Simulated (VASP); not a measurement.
Given:

```yaml
crystal:
  lattice:
    - [0.00000, 3.38953, 3.38953]
    - [3.38953, 0.00000, 3.38953]
    - [3.38953, 3.38953, 0.00000]
  atoms:
    - { symbol: Sn, position: [0.00000, 0.00000, 0.00000] }
    - { symbol: Sn, position: [0.25000, 0.25000, 0.25000] }
```

Calculation: PW91 GGA, VASP's PBE PAW potentials (set 64) (plane waves; VASP). Numerical set-up: 520 eV cut-off, 10×10×10 Γ-centred mesh, first-order Methfessel-Paxton smearing of 0.10 eV, potentials Sn_d.

**Question.** Give the stress tensor in GPa (positive for a compressed cell).

**Answer.** 
```
-1.84   0.00   0.00
 0.00  -1.84   0.00
 0.00   0.00  -1.84
```
The pressure is its mean diagonal, -1.84 GPa.

The compound is Sn in the diamond structure, grey tin, stable below 13 °C. This cell is one point of a volume scan, at 1.06 of the reference volume.
